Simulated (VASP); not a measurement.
An input for Quantum ESPRESSO's pw.x (written as the equivalent of a VASP run, and not itself run):

```
&CONTROL
  calculation = 'scf'
  pseudo_dir = './pseudo'
  outdir = './out'
  tprnfor = .true.
  tstress = .true.
/
&SYSTEM
  ibrav = 0
  nat = 2
  ntyp = 2
  ecutwfc = 102
  occupations = 'smearing'
  smearing = 'gaussian'
  degauss = 0.000735
  input_dft = 'pbe'
  noncolin = .true.
  lspinorb = .true.
/
&ELECTRONS
  conv_thr = 7.3e-08
  electron_maxstep = 100
/
ATOMIC_SPECIES
  Cd 112.414 Cd.upf
  Te 127.600 Te.upf
CELL_PARAMETERS angstrom
     0.0000000    3.2919610    3.2919610
     3.2919610    0.0000000    3.2919610
     3.2919610    3.2919610    0.0000000
ATOMIC_POSITIONS crystal
  Cd   0.0000000  0.0000000  0.0000000
  Te   0.2500000  0.2500000  0.2500000
K_POINTS automatic
  9 9 9 0 0 0
```

Problem. Write the VASP files for the same calculation (PBE+SOC).

Solution. This is not unique; one that fits is 
POSCAR:
```
CdTe
3.2919610
  0.0000000000   1.0000000000   1.0000000000
  1.0000000000   0.0000000000   1.0000000000
  1.0000000000   1.0000000000   0.0000000000
Cd Te
1 1
Direct
  0.0000000000   0.0000000000   0.0000000000
  0.2500000000   0.2500000000   0.2500000000
```

### INCAR
```
ALGO=Normal
EDIFF=1E-6
ENCUT=300
GGA=PE
GGA_COMPAT=F
ISIF=2
ISMEAR=0
LASPH=T
LCHARG=F
LMAXMIX=4
LNONCOLLINEAR=T
LORBIT=11
LREAL=F
LSORBIT=T
LWAVE=F
MAGMOM=0.0 0.0 0.0 0.0 0.0 0.0
NELM=100
PREC=Accurate
SIGMA=0.01
SYSTEM=CdTe
```

KPOINTS:
```
Automatic mesh
0
Gamma
9 9 9
0 0 0
```

POTCAR, in this order: Cd Te (PBE.64 set). Program: vasp_ncl.

What does not carry over: the potentials are each code's own (VASP's PAW set, PseudoDojo norm-conserving files, fully relativistic, in pw.x), so ENCUT and ecutwfc are chosen apart and not converted; conv_thr bounds pw.x's estimated SCF error, while EDIFF bounds the energy change between steps.

The structure comes from a computed database's CdTe entry; how it stands against other phases isn't given here. The cell was not relaxed at this level. The run is one of a series of settings (GGA_COMPAT = .FALSE., LNONCOLLINEAR = .TRUE., LSORBIT = .TRUE., MAGMOM = 0.0 0.0 0.0 0.0 0.0 0.0, program vasp_ncl against the base run), some of them coarse on purpose.
